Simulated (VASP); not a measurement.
A convergence study with VASP on SiC (zinc blende): one setting is varied, all else stays as given below, so the limit is that of these other settings.

```
CELL_PARAMETERS angstrom
      0.00000     2.18000     2.18000
      2.18000     0.00000     2.18000
      2.18000     2.18000     0.00000
ATOMIC_POSITIONS crystal
  Si 0.00000 0.00000 0.00000
  C  0.25000 0.25000 0.25000
```

Calculation: PBE GGA, VASP's PBE PAW potentials (set 64) (plane waves; VASP). The tightest run used: 700 eV cut-off, 9×9×9 Γ-centred mesh, Gaussian smearing of 0.010 eV, potentials Si C.

### Question
The settings run are ENCUT = 300; ENCUT = 400; ENCUT = 500; ENCUT = 600; ENCUT = 700. From which on does the highest Γ mode (computed without LO–TO splitting, so the transverse optical one) stay within 2 cm⁻¹ of the tightest run?

### Answer
From ENCUT = 400 on: it is off by 0.3 there and by no more than 2 in any finer run, while ENCUT = 300 is off by 4.2.
```
setting      mean ε∞  highest Γ mode (cm⁻¹)  plane waves  difference judged (cm⁻¹)
-----------  -------  ---------------------  -----------  ------------------------
ENCUT = 300     7.05                  782.5          262                       4.2
ENCUT = 400     7.04                  786.4          385                       0.3
ENCUT = 500     7.04                  786.7          534                       0.0
ENCUT = 600     7.04                  786.6          702                       0.1
ENCUT = 700     7.04                  786.7          893                       0.0
```

Left out are rungs that failed or repeat a setting and relaxations that didn't move; long series are thinned to 24 rows.

The compound is SiC in the zinc blende structure. The cell was not relaxed at this level.
